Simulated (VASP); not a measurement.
# Ti2SnO6 (Cmmm) in VASP: single point with LDA

Aim: the single point of Ti2SnO6 with LDA.

All numbers are computed with VASP 6.6.1; they aren't measurements. Logs are shortened: lines on timing, memory, paths and dates and some standing lists are left out, and cuts for length are marked.

## (1) The cell of the first run

The structure is orthorhombic, space group Cmmm (No. 65). The conventional cell has a = 6.525 Å, b = 6.526 Å, c = 9.015 Å, α = 90.00°, β = 90.00°, γ = 90.00°. Within 2.6 Å of Ti (site symmetry mmm) lie 6 O at 1.93 to 1.95 Å. Ti (site symmetry mm2) has 6 O at 1.94 to 1.95 Å within 2.6 Å. Within 2.6 Å of Ti (site symmetry mmm) lie 6 O at 1.93 to 1.99 Å. Sn (site symmetry mm2) has 6 O at 2.03 to 2.04 Å within 2.7 Å. O (site symmetry m2m) has 1 Ti at 1.93 Å and 2 Sn at 2.03 Å and 9 O at 2.66 to 2.87 Å within 2.9 Å. Within 2.9 Å of O (site symmetry m) lie 2 Ti at 1.93 to 1.95 Å and 1 Sn at 2.04 Å and 10 O at 2.62 to 2.89 Å. O (site symmetry m) has 2 Ti at 1.95 Å and 1 Sn at 2.04 Å and 1 O at 2.44 Å within 2.6 Å. Within 2.6 Å of O (site symmetry 2mm) lie 3 Ti at 1.94 to 1.99 Å and 1 O at 2.54 Å.

## (2) Single point, LDA

INCAR reads:

```
SYSTEM = Ti2SnO6
  ALGO = Normal
  EDIFF = 1E-7
  ENCUT = 520
  ISIF = 2
  ISMEAR = 0
  LASPH = .True.
  LCHARG = .False.
  LREAL = Auto
  LUSENCCL = .False.
  LWAVE = .False.
  NBANDS = 89
  NELM = 80
  PREC = Accurate
  SIGMA = 0.01
```

KPOINTS reads:

```
k-points
0
Gamma
  4 4 2
  0 0 0
```

POSCAR reads:

```
Ti2SnO6
1.0
    4.6142046664      0.0001187525      0.0000000000
    0.0001187525      4.6142046664      0.0000000000
    0.0000000000      0.0000000000      9.0152711896
Ti Sn O
4 2 12
Direct
    0.0000000000      0.0000000000      0.0000000000
    0.0000000000      0.0000000000      0.3378640090
    0.0000000000      0.0000000000      0.6621359910
    0.5000000000      0.5000000000      0.5000000000
    0.5000000000      0.5000000000      0.1705834005
    0.5000000000      0.5000000000      0.8294165995
    0.2958476510      0.2958476510      0.0000000000
    0.2991657427      0.2991657427      0.3435991757
    0.2991657427      0.2991657427      0.6564008243
    0.1871175386      0.8128824614      0.1688133163
    0.1948728984      0.8051271016      0.5000000000
    0.1871175386      0.8128824614      0.8311866837
    0.7041523490      0.7041523490      0.0000000000
    0.7008342573      0.7008342573      0.3435991757
    0.7008342573      0.7008342573      0.6564008243
    0.8128824614      0.1871175386      0.1688133163
    0.8051271016      0.1948728984      0.5000000000
    0.8128824614      0.1871175386      0.8311866837
```

Potentials or basis: VASP PAW LDA potentials, release 64 (Ti_sv, Sn_d, O).

Launch:

```console
$ cat potpaw_LDA.64/Ti_sv/POTCAR potpaw_LDA.64/Sn_d/POTCAR potpaw_LDA.64/O/POTCAR > POTCAR
$ mpirun -np 1 vasp_std > vasp.out
```

OUTCAR:

```text
SYSTEM = Ti2SnO6
   EDIFF = 1E-7
   ENCUT = 520
   ISIF = 2
   ISMEAR = 0
   LASPH = .True.
   LREAL = Auto
   NELM = 80
   PREC = Accurate

 ion  position               nearest neighbor table
   1  0.000  0.000  0.000-   7 1.93  13 1.93  12 1.95  10 1.95  16 1.95  18 1.95
   2  0.000  0.000  0.338-  11 1.94  17 1.94  16 1.95  10 1.95   8 1.95  14 1.95
   3  0.000  0.000  0.662-  11 1.94  17 1.94  12 1.95  18 1.95   9 1.95  15 1.95
   4  0.500  0.500  0.500-   8 1.93   9 1.93  14 1.93  15 1.93  11 1.99  17 1.99   5 2.97   6 2.97

   5  0.500  0.500  0.171-   7 2.03  13 2.03   8 2.04  14 2.04  10 2.04  16 2.04   4 2.97   6 3.08

   6  0.500  0.500  0.829-   7 2.03  13 2.03   9 2.04  15 2.04  12 2.04  18 2.04   4 2.97   5 3.08

   7  0.296  0.296  0.000-   1 1.93   5 2.03   6 2.03
   8  0.299  0.299  0.344-   4 1.93   2 1.95   5 2.04
   9  0.299  0.299  0.656-   4 1.93   3 1.95   6 2.04
  10  0.187  0.813  0.169-   1 1.95   2 1.95   5 2.04
  11  0.195  0.805  0.500-   2 1.94   3 1.94   4 1.99
  12  0.187  0.813  0.831-   1 1.95   3 1.95   6 2.04
  13  0.704  0.704  0.000-   1 1.93   5 2.03   6 2.03
  14  0.701  0.701  0.344-   4 1.93   2 1.95   5 2.04
  15  0.701  0.701  0.656-   4 1.93   3 1.95   6 2.04
  16  0.813  0.187  0.169-   1 1.95   2 1.95   5 2.04
  17  0.805  0.195  0.500-   2 1.94   3 1.94   4 1.99
  18  0.813  0.187  0.831-   1 1.95   3 1.95   6 2.04

  LATTYP: Found a base centered orthorhombic cell.
 ALAT       =     6.5253028774
 B/A-ratio  =     1.0000514739
 C/A-ratio  =     1.3815866266

  Lattice vectors:

 A1 = (  -0.0001187525,  -4.6142046664,   0.0000000000)
 A2 = (   4.6142046664,   0.0001187525,   0.0000000000)
 A3 = (   0.0000000000,   0.0000000000,   9.0152711896)

Analysis of symmetry for initial positions (statically):
=====================================================================
 Subroutine PRICEL returns:
 Original cell was already a primitive cell.

 Routine SETGRP: Setting up the symmetry group for a
 base centered orthorhombic supercell.

 Subroutine GETGRP returns: Found  8 space group operations
 (whereof  8 operations were pure point group operations)
 out of a pool of  8 trial point group operations.

The static configuration has the point symmetry D_2h.

Analysis of symmetry for dynamics (positions and initial velocities):
=====================================================================
 Subroutine PRICEL returns:
 Original cell was already a primitive cell.

 Routine SETGRP: Setting up the symmetry group for a
 base centered orthorhombic supercell.

 Subroutine GETGRP returns: Found  8 space group operations
 (whereof  8 operations were pure point group operations)
 out of a pool of  8 trial point group operations.

The dynamic configuration has the point symmetry D_2h.

 Subroutine INISYM returns: Found  8 space group operations
 (whereof  8 operations are pure point group operations),
 and found     1 'primitive' translations

----------------------------------------------------------------------------------------

                                     Primitive cell

  volume of cell :     191.9431

  direct lattice vectors                    reciprocal lattice vectors
     4.614204666  0.000118752  0.000000000     0.216722073 -0.000005578  0.000000000
     0.000118752  4.614204666  0.000000000    -0.000005578  0.216722073  0.000000000
     0.000000000  0.000000000  9.015271190     0.000000000  0.000000000  0.110922897

  length of vectors
     4.614204668  4.614204668  9.015271190     0.216722073  0.216722073  0.110922897

  position of ions in fractional coordinates (direct lattice)
     0.000000000  0.000000000  0.000000000
     0.000000000  0.000000000  0.337864009
     0.000000000  0.000000000  0.662135991
     0.500000000  0.500000000  0.500000000
     0.500000000  0.500000000  0.170583400
     0.500000000  0.500000000  0.829416599
[... 10 lines left out ...]
     0.805127102  0.194872898  0.500000000
     0.812882461  0.187117539  0.831186684

  ion indices of the primitive-cell ions
   primitive index   ion index
                 1           1
                 2           2
                 3           3
                 4           4
                 5           5
                 6           6
[... 10 lines left out ...]
                17          17
                18          18

----------------------------------------------------------------------------------------

 KPOINTS: k-points

Automatic generation of k-mesh.
 Grid dimensions read from file:
 generate k-points for:    4    4    2

 Generating k-lattice:

  Cartesian coordinates                     Fractional coordinates (reciprocal lattice)
     0.054180518 -0.000001394  0.000000000     0.250000000  0.000000000  0.000000000
    -0.000001394  0.054180518  0.000000000     0.000000000  0.250000000  0.000000000
     0.000000000  0.000000000  0.055461449     0.000000000  0.000000000  0.500000000

  Length of vectors
     0.054180518  0.054180518  0.055461449

  Shift w.r.t. Gamma in fractional coordinates (k-lattice)
     0.000000000  0.000000000  0.000000000

 Subroutine IBZKPT returns following result:
 ===========================================

 Found     14 irreducible k-points:

 Following reciprocal coordinates:
            Coordinates               Weight
  0.000000  0.000000  0.000000      1.000000
  0.250000  0.000000  0.000000      4.000000
  0.500000  0.000000  0.000000      2.000000
  0.250000  0.250000  0.000000      2.000000
  0.500000  0.250000  0.000000      4.000000
 -0.250000  0.250000  0.000000      2.000000
  0.500000  0.500000  0.000000      1.000000
  0.000000  0.000000  0.500000      1.000000
  0.250000  0.000000  0.500000      4.000000
  0.500000  0.000000  0.500000      2.000000
  0.250000  0.250000  0.500000      2.000000
  0.500000  0.250000  0.500000      4.000000
 -0.250000  0.250000  0.500000      2.000000
  0.500000  0.500000  0.500000      1.000000
   k-points           NKPTS =     14   k-points in BZ     NKDIM =     14   number of bands    NBANDS=     89
   number of dos      NEDOS =    301   number of ions     NIONS =     18
   total plane-waves  NPLWV =  90720
   dimension x,y,z NGX =    36 NGY =   36 NGZ =   70
   dimension x,y,z NGXF=    72 NGYF=   72 NGZF=  140
   ions per type =               4   2  12
   NGX,Y,Z   is equivalent  to a cutoff of  12.97, 12.97, 12.91 a.u.
   NGXF,Y,Z  is equivalent  to a cutoff of  25.94, 25.94, 25.82 a.u.
 SYSTEM =  Ti2SnO6
   PREC   = accura    normal or accurate (medium, high low for compatibility)
   ISTART =      0    job   : 0-new  1-cont  2-samecut
   ICHARG =      2    charge: 1-file 2-atom 10-const
   ISPIN  =      1    spin polarized calculation?
   LNONCOLLINEAR =      F non collinear calculations
   LSORBIT =      F    spin-orbit coupling
   LASPH  =      T    aspherical Exc in radial PAW
   ENCUT  =  520.0 eV  38.22 Ry    6.18 a.u.   8.58  8.58 16.76*2*pi/ulx,y,z
   NELM   =     80;   NELMIN=  2; NELMDL= -5     # of ELM steps
   EDIFF  = 0.1E-06   stopping-criterion for ELM
   LREAL  =      T    real-space projection
   EDIFFG = 0.1E-05   stopping-criterion for IOM
   NSW    =      0    number of steps for IOM
   IBRION =     -1    ionic relax: 0-MD 1-quasi-New 2-CG
   NFREE  =      0    steps in history (QN), initial steepest desc. (CG)
   ISIF   =      2    stress and relaxation
   ISYM   =      2    0-nonsym 1-usesym 2-fastsym
   POTIM  = 0.5000    time-step for ionic-motion
   TEBEG  =    0.0;   TEEND  =   0.0 temperature during run
   PSTRESS=    0.0 pullay stress
   NELECT =     148.0000    total number of electrons
   NUPDOWN=      -1.0000    fix difference up-down
   EMIN   =  10.00;   EMAX   =-10.00  energy-range for DOS
   EFERMI =   0.00;   METHOD = LEGACY
   ISMEAR =     0;   SIGMA  =   0.01  broadening in eV -4-tet -1-fermi 0-gaus
   EFERMI_NEDOS =   21; number of points for ismear=-14 and -15
   IALGO  =     38    algorithm
   IMIX   =      4    mixing-type and parameters
     AMIX     =   0.40;   BMIX     =  1.00
     AMIX_MAG =   1.60;   BMIX_MAG =  1.00
  volume/ion in A,a.u.               =      10.66        71.96
  Fermi-wavevector in a.u.,A,eV,Ry     =   1.501198  2.836852 30.662017  2.253595
  Thomas-Fermi vector in A             =   2.612600
   LORBIT       =      0    0 simple, 1 ext, 2 COOP (PROOUT), +10 PAW based schemes
   GGA     = CA    functional components
   LHFCALC =     F    Hartree Fock is set to
   AEXX    =    0.0000 exact exchange contribution
   IVDW    =     0    specifies the selected vdW correction
   LEPSILON=     F    determine dielectric tensor
   LRPA    =     F    only Hartree local field effects (RPA)
 non-spin polarized calculation
 Gauss-broadening in eV      SIGMA  =   0.01
  energy-cutoff  :      520.00
  volume of cell :      191.94
 maximum number of plane-waves:      5188
 NGX is ok and might be reduce to    36
   NGX = 17   NGY = 17   NGZ = 33

 number of electron     147.9999984 magnetization

 Free energy of the ion-electron system (eV)
  ---------------------------------------------------
  ext. energy  EPLUGINS =         0.00000000
  ---------------------------------------------------
  free energy    TOTEN  =      -159.38201235 eV

  energy without entropy =     -159.38201235  energy(sigma->0) =     -159.38201235

 E-fermi :   5.4952     XC(G=0): -12.0455

 val. band max:        5.3695058178   @ k =   0.0000   0.0000   0.0000
 cond. band min:       7.0853161292   @ k =   0.0000   0.0000   0.0000
 fundamental gap:      1.7158103114
 Fermi energy:         5.4952482177

 k-point     1 :       0.0000    0.0000    0.0000
  band No.  band energies     occupation
      1     -50.7798      2.00000
      2     -50.7249      2.00000
      3     -50.7067      2.00000
      4     -50.6866      2.00000
      5     -27.6084      2.00000
      6     -27.5934      2.00000
[... 78 lines left out ...]
     85       8.9081      0.00000
     86       9.6059      0.00000

 k-point     2 :       0.2500    0.0000    0.0000
  band No.  band energies     occupation
      1     -50.7797      2.00000
      2     -50.7236      2.00000
      3     -50.7080      2.00000
      4     -50.6866      2.00000
      5     -27.6079      2.00000
      6     -27.5975      2.00000
[... 1063 lines left out ...]
      2     -50.7220      2.00000
      3     -50.7114      2.00000
      4     -50.6851      2.00000
      5     -27.7036      2.00000
      6     -27.5443      2.00000
[... 78 lines left out ...]
     85       8.8755      0.00000
     86       8.9986      0.00000
 [bands above 86 left out]

------------------------ aborting loop because EDIFF is reached ----------------------------------------

  FORCE on cell =-STRESS in cart. coord.  units (eV):
  Direction    XX          YY          ZZ          XY          YZ          ZX
  --------------------------------------------------------------------------------------
  -------------------------------------------------------------------------------------
  Total        1.3516596      1.3516596      1.9264874      0.0118787      0.0000000      0.0000000
  in kB       11.2825016     11.2825016     16.0806744      0.0991536      0.0000000      0.0000000
  external PRESSURE =      12.8818925 kB  Pullay stress =       0.0000000 kB

 VOLUME and BASIS-vectors are now :
 -----------------------------------------------------------------------------
  energy-cutoff  :      520.00
  volume of cell :      191.94
      direct lattice vectors                 reciprocal lattice vectors
     4.614204666  0.000118752  0.000000000     0.216722073 -0.000005578  0.000000000
     0.000118752  4.614204666  0.000000000    -0.000005578  0.216722073  0.000000000
     0.000000000  0.000000000  9.015271190     0.000000000  0.000000000  0.110922897

 POSITION                                       TOTAL-FORCE (eV/Angst)
 -----------------------------------------------------------------------------------
      0.00000      0.00000      0.00000         0.000000      0.000000      0.000000
      0.00000      0.00000      3.04594         0.000000      0.000000     -0.009897
      0.00000      0.00000      5.96934         0.000000      0.000000      0.009897
      2.30716      2.30716      4.50764         0.000000      0.000000      0.000000
      2.30716      2.30716      1.53786         0.000000      0.000000      0.005328
      2.30716      2.30716      7.47742         0.000000      0.000000     -0.005328
[... 10 lines left out ...]
      3.71504      0.89928      4.50764        -0.028475      0.028475     -0.000000
      3.75083      0.86350      7.49337         0.003034     -0.003034     -0.001224
 -----------------------------------------------------------------------------------
    total drift:                               -0.000000      0.000000     -0.000000

  FREE ENERGIE OF THE ION-ELECTRON SYSTEM (eV)
  ---------------------------------------------------
  free  energy   TOTEN  =      -159.3820123538 eV

  energy  without entropy=     -159.3820123538  energy(sigma->0) =     -159.38201235
```

Run time: 3.8 min. Hardware: 1 × NVIDIA H100 80GB with 1 thread of Intel Xeon Platinum 8481C at 2.70GHz (Sapphire Rapids), shared host; peak memory 1.3 GiB.

Results:

```yaml
Free_energy: -159.3820 eV
Pressure: 1.3 GPa
Largest_force: 0.059 eV/Å
Band_gap_on_the_k_mesh: 1.72 eV
```

Forces in eV/Å, atoms in the order of the input:
```
Ti   0.000  0.000  0.000
Ti   0.000  0.000 -0.010
Ti   0.000  0.000  0.010
Ti   0.000  0.000  0.000
Sn   0.000  0.000  0.005
Sn   0.000  0.000 -0.005
O   -0.042 -0.042  0.000
O   -0.035 -0.035  0.018
O   -0.035 -0.035 -0.018
O   -0.003  0.003  0.001
O    0.028 -0.028  0.000
O   -0.003  0.003 -0.001
O    0.042  0.042  0.000
O    0.035  0.035  0.018
O    0.035  0.035 -0.018
O    0.003 -0.003  0.001
O   -0.028  0.028  0.000
O    0.003 -0.003 -0.001
```

Caveat: spin-orbit coupling is left out, which moves the levels of the heavy elements.
